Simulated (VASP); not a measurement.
Given:

```
CELL_PARAMETERS angstrom
      0.00000     2.92839     2.92839
      2.92839     0.00000     2.92839
      2.92839     2.92839     0.00000
ATOMIC_POSITIONS crystal
  Li 0.25000 0.25000 0.25000
  Li 0.75000 0.75000 0.75000
  Se 0.00000 0.00000 0.00000
```

The numbers are results of LDA (Ceperley-Alder, Perdew-Zunger), VASP's LDA PAW potentials (set 64) (plane waves; VASP), not measurements. Run with 520 eV cut-off, 8×8×8 Γ-centred mesh, Gaussian smearing of 0.010 eV, potentials Li_sv Se.

Q: Estimate the energy per atom (σ→0), band gap (on the k-mesh) with the smallest direct gap where there is one.

A: 
```
Item                                          Value
-----------------------------------  --------------
band gap (on the k-mesh)                    2.74 eV
smallest direct gap (on the k-mesh)         3.54 eV
energy per atom (σ→0)                -4.060 eV/atom
```

The compound is Li2Se in the antifluorite structure. It was relaxed first, which changed the volume by -7 %.
